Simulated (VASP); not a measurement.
A cell of GaFe3 (space group Pm-3m) near equilibrium:

```
Fe3Ga
1.0
    3.63577     0.00000     0.00000
    0.00000     3.63577     0.00000
    0.00000     0.00000     3.63577
Ga Fe
1 3
Direct
  0.00000   0.00000   0.00000
  0.00000   0.50000   0.50000
  0.50000   0.00000   0.50000
  0.50000   0.50000   0.00000
```

Method: r2SCAN meta-GGA, VASP's PBE PAW potentials (set 64) (plane waves; VASP).

The run has a spin-polarised start.

```
run               ΔE (meV/atom)     σxx     σyy     σzz  largest shear component, with its sign (GPa)  largest force (eV/Å)  moment (μB)
----------------  -------------  ------  ------  ------  --------------------------------------------  --------------------  -----------
as it is                    0.0    0.65    0.65    0.65                                          0.00                 0.000         7.25
after one change           39.6  -11.10  -11.10  -11.10                                          0.00                 0.000         7.65
```
Stress is in GPa, positive when the cell is compressed.

Question: Which change was made?
A. atom 2 (Fe) moved by -0.100 Å along z
B. isotropic strain of +3.0 %
C. uniaxial strain of +1.5 % along x
D. biaxial strain of -1.5 % in the yz plane

Answer: B, isotropic strain of +3.0 %

The structure comes from a computed database's GaFe3 entry (Pm-3m); how it stands against other phases isn't given here. The spin order is the one that the start imposed; others were not tried in this run.
